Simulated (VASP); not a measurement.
These are LDA (Ceperley-Alder, Perdew-Zunger), VASP's LDA PAW potentials (set 64) (plane waves; VASP) values and carry that method's errors.

VASP ran on this input.

INCAR:
```
SYSTEM = SiC
PREC = Accurate; ENCUT = 620; LREAL = F
LASPH = T
EDIFF = 1E-6; NELM = 100; ALGO = Normal
ISMEAR = 0; SIGMA = 0.05
IBRION = 2; NSW = 40; ISIF = 3
EDIFFG = -0.02; PSTRESS = 450
LWAVE = F; LCHARG = F
```

KPOINTS:
```
Automatic
0
Gamma
  9 9 5
```

**POSCAR**
```
SiC
1
    1.4556522930    -2.5212634709     0.0000000000
    1.4556522930     2.5212634709     0.0000000000
    0.0000000000     0.0000000000     4.7740417689
Si C
2 2
Direct
  0.6666670000   0.3333330000   0.4996339845
  0.3333330000   0.6666670000   0.9996339845
  0.6666670000   0.3333330000   0.8753660155
  0.3333330000   0.6666670000   0.3753660155
```

POTCAR, in this order: Si C (LDA.64 set). Program: vasp_std.

Problem. What does the run give for the energy per atom (σ→0) and band gap (on the k-mesh)?

Solution. 
- energy per atom (σ→0) = -8.144 eV/atom
- band gap (on the k-mesh) = 1.84 eV

File OSZICAR:
```
...
DAV:   7    -0.326191417150E+02    0.26861E+00   -0.13903E+00  1064   0.820E+00    0.283E+00
DAV:   8    -0.325803766327E+02    0.38765E-01   -0.74569E-02  1040   0.200E+00    0.641E-01
DAV:   9    -0.325771307456E+02    0.32459E-02   -0.65554E-03  1056   0.628E-01    0.127E-01
DAV:  10    -0.325771432517E+02   -0.12506E-04   -0.32782E-04  1052   0.150E-01    0.570E-02
DAV:  11    -0.325771446184E+02   -0.13667E-05   -0.66695E-06  1080   0.258E-02    0.242E-02
DAV:  12    -0.325771431020E+02    0.15164E-05   -0.24207E-06   744   0.112E-02    0.193E-03
DAV:  13    -0.325771430835E+02    0.18491E-07   -0.72703E-07   612   0.587E-03
   1 F= -.22734901E+02 E0= -.22734901E+02  d E =-.227349E+02
```

The compound is SiC in the wurtzite structure, the rare 2H polytype. It was relaxed first under an external pressure of 45 GPa. With PSTRESS set, F and E0 in the last line of OSZICAR include the PV term (an enthalpy); the energy per atom leaves it out.
